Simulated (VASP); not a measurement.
A VASP calculation is set up with these files.

**KPOINTS**
```
Automatic mesh
0
Gamma
10 10 10
0 0 0
```

**POSCAR**
```
HfN
1
    0.0000000000     2.3052000000     2.3052000000
    2.3052000000     0.0000000000     2.3052000000
    2.3052000000     2.3052000000     0.0000000000
Hf N
1 1
Direct
  0.0000000000   0.0000000000   0.0000000000
  0.5000000000   0.5000000000   0.5000000000
```

**INCAR**
```
SYSTEM = HfN
PREC = Accurate
ENCUT = 520
EDIFF = 1E-6
NELM = 100
ALGO = Normal
LREAL = .FALSE.
LASPH = .TRUE.
ISMEAR = 1
SIGMA = 0.1
GGA = PE
LMAXMIX = 6
LWAVE = .FALSE.
LCHARG = .FALSE.
ISIF = 2
LEPSILON = .TRUE.
```

POTCAR, in this order: Hf_pv N (PBE.64 set). Program: vasp_std.

Question: Does this input run properly? What does VASP do?

Answer: There is a fault: LEPSILON was set for a metal. The run ends without an error. Against the sound run, the energy per atom (σ→0) hardly moves; the pressure stays essentially unchanged.

File standard output:
```
...
  Direction:   1
       N       E                     dE             d eps       ncg     rms          rms(c)
RMM:   1    -0.423793934820E+03   -0.42379E+03   -0.41902E+03  4367   0.585E+00
RMM:   2    -0.561712277072E+03   -0.13792E+03    0.31312E+00  3791   0.102E+00    0.122E+01
RMM:   3    -0.563264401952E+03   -0.15521E+01   -0.45650E-01  3532   0.902E+00    0.759E+00
RMM:   4    -0.570076705110E+03   -0.68123E+01   -0.21959E+00  4101   0.119E+01    0.230E+00
RMM:   5    -0.570776068525E+03   -0.69936E+00   -0.74106E-02  3866   0.273E+00    0.774E-01
RMM:   6    -0.570861936366E+03   -0.85868E-01   -0.40743E-02  4127   0.520E-01    0.333E-01
RMM:   7    -0.570889819148E+03   -0.27883E-01   -0.36717E-02  4078   0.184E-01    0.648E-02
RMM:   8    -0.570895464404E+03   -0.56453E-02   -0.13015E-02  4304   0.449E-02    0.276E-02
RMM:   9    -0.570896826951E+03   -0.13625E-02   -0.35175E-03  4021   0.226E-02    0.101E-02
RMM:  10    -0.570897332747E+03   -0.50580E-03    0.42428E-03  4096   0.995E-03    0.295E-03
RMM:  11    -0.570897206178E+03    0.12657E-03    0.19076E-03  3874   0.304E-03    0.103E-03
RMM:  12    -0.570897174324E+03    0.31854E-04    0.14478E-03  2576   0.107E-03    0.457E-04
RMM:  13    -0.570897184780E+03   -0.10457E-04   -0.93835E-06  1778   0.944E-04    0.168E-04
RMM:  14    -0.570897183178E+03    0.16026E-05   -0.53639E-05  1465   0.929E-04    0.277E-05
RMM:  15    -0.570897182877E+03    0.30110E-06   -0.22252E-05  1326   0.924E-04    0.691E-06
 change of polarisation eV/A/(eV/A) component  1 :  1128.259  1119.567     7.954
 dielectric tensor                  component  1 :  8334.335  8269.134    58.752
 Linear response to external field, progress :
  Direction:   2
       N       E                     dE             d eps       ncg     rms          rms(c)
RMM:   1    -0.423808369593E+03   -0.42381E+03   -0.41903E+03  4378   0.588E+00
RMM:   2    -0.561701474623E+03   -0.13789E+03    0.31462E+00  3777   0.102E+00    0.122E+01
RMM:   3    -0.563244753848E+03   -0.15433E+01   -0.36029E-01  3529   0.902E+00    0.759E+00
RMM:   4    -0.570077187700E+03   -0.68324E+01   -0.23081E+00  4091   0.119E+01    0.229E+00
RMM:   5    -0.570779237586E+03   -0.70205E+00   -0.19294E-01  3875   0.272E+00    0.778E-01
RMM:   6    -0.570858721380E+03   -0.79484E-01   -0.10252E-01  4118   0.515E-01    0.327E-01
RMM:   7    -0.570883436386E+03   -0.24715E-01   -0.35366E-02  4080   0.182E-01    0.620E-02
RMM:   8    -0.570888578850E+03   -0.51425E-02    0.17084E-03  4305   0.444E-02    0.275E-02
RMM:   9    -0.570886204107E+03    0.23747E-02   -0.24856E-04  4022   0.224E-02    0.101E-02
RMM:  10    -0.570886564916E+03   -0.36081E-03    0.66145E-04  4112   0.979E-03    0.298E-03
RMM:  11    -0.570886843822E+03   -0.27891E-03   -0.12013E-03  3849   0.299E-03    0.989E-04
RMM:  12    -0.570886914113E+03   -0.70291E-04   -0.75607E-04  2543   0.105E-03    0.436E-04
RMM:  13    -0.570886895773E+03    0.18340E-04   -0.57475E-05  1702   0.920E-04    0.168E-04
RMM:  14    -0.570886884670E+03    0.11103E-04   -0.32311E-06  1489   0.926E-04    0.212E-05
RMM:  15    -0.570886883514E+03    0.11559E-05   -0.15778E-06  1324   0.909E-04    0.751E-06
 change of polarisation eV/A/(eV/A) component  2 :  1119.514  1128.238    -7.939
 dielectric tensor                  component  2 :  8268.749  8334.183   -58.640
 Linear response to external field, progress :
  Direction:   3
       N       E                     dE             d eps       ncg     rms          rms(c)
RMM:   1    -0.423837199221E+03   -0.42384E+03   -0.41906E+03  4378   0.591E+00
RMM:   2    -0.561697176594E+03   -0.13786E+03    0.31842E+00  3775   0.101E+00    0.122E+01
RMM:   3    -0.563241870967E+03   -0.15447E+01   -0.35611E-01  3531   0.902E+00    0.759E+00
RMM:   4    -0.570069647505E+03   -0.68278E+01   -0.22626E+00  4093   0.119E+01    0.229E+00
RMM:   5    -0.570775005895E+03   -0.70536E+00   -0.18088E-01  3878   0.272E+00    0.777E-01
RMM:   6    -0.570854526632E+03   -0.79521E-01   -0.88169E-02  4116   0.513E-01    0.326E-01
RMM:   7    -0.570879607839E+03   -0.25081E-01   -0.32506E-02  4080   0.181E-01    0.628E-02
RMM:   8    -0.570884513357E+03   -0.49055E-02   -0.10233E-03  4308   0.443E-02    0.277E-02
RMM:   9    -0.570883358764E+03    0.11546E-02    0.37949E-03  4032   0.221E-02    0.975E-03
RMM:  10    -0.570884084680E+03   -0.72592E-03    0.28302E-03  4108   0.964E-03    0.304E-03
RMM:  11    -0.570884312813E+03   -0.22813E-03    0.10003E-03  3867   0.296E-03    0.976E-04
RMM:  12    -0.570884438389E+03   -0.12558E-03   -0.18658E-04  2525   0.104E-03    0.440E-04
RMM:  13    -0.570884397721E+03    0.40667E-04   -0.49245E-07  1689   0.921E-04    0.161E-04
RMM:  14    -0.570884388793E+03    0.89283E-05    0.34291E-06  1510   0.924E-04    0.221E-05
RMM:  15    -0.570884387300E+03    0.14935E-05    0.27958E-06  1341   0.906E-04    0.743E-06
 change of polarisation eV/A/(eV/A) component  3 :     7.908  1103.663  1128.233
 dielectric tensor                  component  3 :    58.406  8151.672  8334.147
 Born effective charges drift removed
```

**OUTCAR**
```
------------------------ aborting loop because EDIFF is reached ----------------------------------------

 HEAD OF MICROSCOPIC STATIC DIELECTRIC TENSOR (INDEPENDENT PARTICLE, excluding Hartree and local field effects)
 ------------------------------------------------------
        8304.122859    -0.000000     0.000000
          -0.000000  8304.122859    -0.000000
          -0.000000    -0.000000  8304.122859
 ------------------------------------------------------

 MACROSCOPIC STATIC DIELECTRIC TENSOR (including local field effects in DFT)
 ------------------------------------------------------
        8334.221965     0.000000     0.000000
          -0.000000  8334.221965    -0.000000
          -0.000000    -0.000000  8334.221965
 ------------------------------------------------------

 PIEZOELECTRIC TENSOR (including local field effects)  for field in x, y, z        (e  Angst)
          XX          YY          ZZ          XY          YZ          ZX
  --------------------------------------------------------------------------------
  x     0.00000     0.00000     0.00000     0.00000     0.00000     0.00000
  y     0.00000     0.00000     0.00000     0.00000     0.00000     0.00000
  z     0.00000     0.00000     0.00000     0.00000     0.00000     0.00000

 PIEZOELECTRIC TENSOR (including local field effects)  for field in x, y, z        (C/m^2)
          XX          YY          ZZ          XY          YZ          ZX
  --------------------------------------------------------------------------------
  x     0.00000     0.00000     0.00000     0.00000     0.00000     0.00000
  y     0.00000     0.00000     0.00000     0.00000     0.00000     0.00000
  z     0.00000     0.00000     0.00000     0.00000     0.00000     0.00000

 BORN EFFECTIVE CHARGES (including local field effects) (in |e|, cummulative output)
 ---------------------------------------------------------------------------------
 ion    1
    1    35.30611     0.00000     0.00000
    2     0.00000    35.30611     0.00000
    3     0.00000     0.00000    35.30611
 ion    2
    1   -35.30611     0.00000     0.00000
    2     0.00000   -35.30611     0.00000
    3     0.00000     0.00000   -35.30611
```
(Selected blocks of OUTCAR.)

To mend it, drop LEPSILON, since a metal has no finite static dielectric tensor or Born charges. The plain static run on this cell (PBE GGA, plane waves, VASP's PBE PAW potentials (set 64)) converges, and its OSZICAR ends with
```
   1 F= -.21703962E+02 E0= -.21703711E+02  d E =-.751906E-03
```

The compound is HfN in the rock salt structure. The cell was not relaxed at this level. The electron count is odd and the run is not spin-polarised, which forces a metal.
